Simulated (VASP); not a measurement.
Input for VASP

**POSCAR**
```
BaSe
1
    0.0000000000     3.2235923951     3.2235923951
    3.2235923951     0.0000000000     3.2235923951
    3.2235923951     3.2235923951     0.0000000000
Ba Se
1 1
Direct
  0.0000000000   0.0000000000   0.0000000000
  0.5000000000   0.5000000000   0.5000000000
```

**INCAR**
```
SYSTEM = BaSe
PREC = Accurate; ENCUT = 520; LREAL = .FALSE.
LASPH = .TRUE.
EDIFF = 1E-7; NELM = 100; ALGO = Normal
LMAXMIX = 4
ISMEAR = 0; SIGMA = 0.05
ISIF = 2
LWAVE = .FALSE.; LCHARG = .FALSE.
```

**KPOINTS**
```
Automatic mesh
0
G
 7 7 7
```

POTCAR, in this order: Ba_sv Se (LDA.64 set). Program: vasp_std.

Question: Translate this LDA calculation to the unnamed code.

Answer: One equivalent input (not run):
Unnamed-code input:
```yaml
crystal:
  lattice:
    - [0.0000000, 3.2235924, 3.2235924]
    - [3.2235924, 0.0000000, 3.2235924]
    - [3.2235924, 3.2235924, 0.0000000]
  atoms:
    - { symbol: Ba, position: [0.0000000, 0.0000000, 0.0000000] }
    - { symbol: Se, position: [0.5000000, 0.5000000, 0.5000000] }
kpoints:
  mp_grid: { grid: [7, 7, 7] }
hamiltonian:
  xc: lda
  pseudopotentials: { kind: paw }
scf:
  occupations: { method: gaussian, width: 0.05 }
  max_iter: 100
output: { forces: true, stress: true, eigenvalues: true }
```
Limits of the translation: each code has its own PAW files, so the cut-off isn't converted (ENCUT is set for VASP's; basis.ecutwfc is left out, and the unnamed code then takes the one that its files recommend); the unnamed code stops its SCF on the density residual and VASP on the energy change (EDIFF); the unnamed code's lda is the Perdew-Wang form, while the LDA potentials of VASP carry Perdew-Zunger's.

The compound is BaSe in the rock salt structure. This cell is one point of a volume scan, at 0.97 of the reference volume.
